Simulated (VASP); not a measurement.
A cell of Sn (diamond) near equilibrium:

```
Sn
1.0
    0.00000     3.26896     3.26896
    3.26896     0.00000     3.26896
    3.26896     3.26896     0.00000
Sn
2
Direct
  0.00000   0.00000   0.00000
  0.25000   0.25000   0.25000
```

All values below come from PBEsol GGA, VASP's PBE PAW potentials (set 64) (plane waves; VASP 6.6.1).

| run | ΔE (meV/atom) | σxx | σyy | σzz | largest shear component, with its sign (GPa) | largest force (eV/Å) |
|---|---|---|---|---|---|---|
| as it is | 0.0 | -0.01 | -0.01 | -0.01 | 0.00 | 0.000 |
| after one change | 9.5 | 0.12 | 0.12 | 0.06 | 1.47 | 0.527 |
Stress is in GPa, positive when the cell is compressed.

Problem. Which change was made?
A. isotropic strain of -2.0 %
B. uniaxial strain of +0.5 % along z
C. atom 1 (Sn) moved by 0.075 Å along z
D. biaxial strain of -4.0 % in the xz plane

Solution. C, atom 1 (Sn) moved by 0.075 Å along z

The crystal is elemental Sn in the diamond structure, grey tin, stable below 13 °C.
